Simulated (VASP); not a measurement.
Calculation: PBE GGA, VASP's PBE PAW potentials (set 64) (plane waves; VASP).

The input files of a VASP run:

File KPOINTS:
```
Automatic
0
G
  3 2 3
0 0 0
```

INCAR:
```
! general
SYSTEM  = TiO2
PREC    = Accurate
ENCUT   = 400   ! plane-wave cut-off (eV)
LREAL   = Auto   ! projection in real space or not
LASPH   = .True.   ! aspherical one-centre terms

! electronic loop
EDIFF   = 1E-6   ! SCF stop (eV)
NELM    = 100
ALGO    = Normal   ! blocked Davidson
LMAXMIX = 4   ! l cut-off of mixed one-centre charges

! smearing
ISMEAR  = 0   ! Gaussian
SIGMA   = 0.01   ! width (eV)

! functional
GGA     = PE

! ions
ISIF    = 2   ! forces and stress, cell fixed

! output
LWAVE   = .False.
LCHARG  = .False.
```

POSCAR:
```
TiO2
1
    5.0373840000     0.0000000000     0.0000000000
    0.0000000000     8.9946860000     0.0000000000
    0.0000000000     0.0000000000     5.3406570000
Ti O
8 16
Direct
  0.1379100000   0.3710300000   0.4025800000
  0.8620900000   0.6289700000   0.5974200000
  0.3620900000   0.6289700000   0.9025800000
  0.6379100000   0.3710300000   0.0974200000
  0.6379100000   0.1289700000   0.5974200000
  0.3620900000   0.8710300000   0.4025800000
  0.8620900000   0.8710300000   0.0974200000
  0.1379100000   0.1289700000   0.9025800000
  0.4647100000   0.2697100000   0.3899900000
  0.5352900000   0.7302900000   0.6100100000
  0.0352900000   0.7302900000   0.8899900000
  0.9647100000   0.2697100000   0.1100100000
  0.9647100000   0.2302900000   0.6100100000
  0.0352900000   0.7697100000   0.3899900000
  0.5352900000   0.7697100000   0.1100100000
  0.4647100000   0.2302900000   0.8899900000
  0.8166300000   0.0104800000   0.8511900000
  0.1833700000   0.9895200000   0.1488100000
  0.6833700000   0.9895200000   0.3511900000
  0.3166300000   0.0104800000   0.6488100000
  0.3166300000   0.4895200000   0.1488100000
  0.6833700000   0.5104800000   0.8511900000
  0.1833700000   0.5104800000   0.6488100000
  0.8166300000   0.4895200000   0.3511900000
```

POTCAR, in this order: Ti_sv O (PBE.64 set). Program: vasp_std.

Task: What will the output report for the number of irreducible k-points (NKPTS), largest plane-wave count, number of space-group operations, FFT grid (NGX, NGY, NGZ)?

Result: 
```
Quantity                                      Result
--------------------------------------  ------------
number of irreducible k-points (NKPTS)             8
largest plane-wave count                        4406
number of space-group operations                   8
FFT grid (NGX, NGY, NGZ)                36 × 60 × 36
```

The structure is brookite TiO2 (Pbca) from a computed database, with its cell compressed: the run gives a pressure of about 16 GPa. The cell was not relaxed at this level.
